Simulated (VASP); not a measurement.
MgSe (space group F-43m): computed properties

Level of theory: LDA (Ceperley-Alder, Perdew-Zunger), VASP's LDA PAW potentials (set 64) (plane waves; VASP).

```yaml
space_group: F-43m (216)
cell: a = 5.866 Å, b = 5.866 Å, c = 5.866 Å, α = 90.00°, β = 90.00°, γ = 90.00°
volume_per_atom: 25.23 Å³/atom
band gap (over mesh and band path): 2.58 eV
smallest direct gap (over mesh and band path): 2.58 eV
hill_bulk_modulus: 51.6 GPa
hill_shear_modulus: 153 kbar
Poisson's ratio: 0.365
band_edge_character_without_spin_orbit_coupling: direct, Γ to Γ
band_gap_with_spin_orbit_coupling: 2.45 eV
density: 3.40 g/cm³
optical Γ-point spectrum: 281 (×3) cm⁻¹
C11: 62.7 GPa
C12: 46.0 GPa
C44: 23.0 GPa
```

Space group F-43m (No. 216); a = b = c = 5.8658 Å, α = β = γ = 90.00°

```
atom  site  symmetry       x       y       z
----  ----  --------  ------  ------  ------
Mg      4a      -43m  0.0000  0.0000  0.0000
Se      4d      -43m  0.7500  0.7500  0.7500
```
(The calculation used a cell of 2 atoms; values per cell refer to that cell.)

The structure comes from a computed database's MgSe entry (F-43m); how it stands against other phases isn't given here. It was relaxed first. Symmetry was kept, so distortions that lower it aren't found.
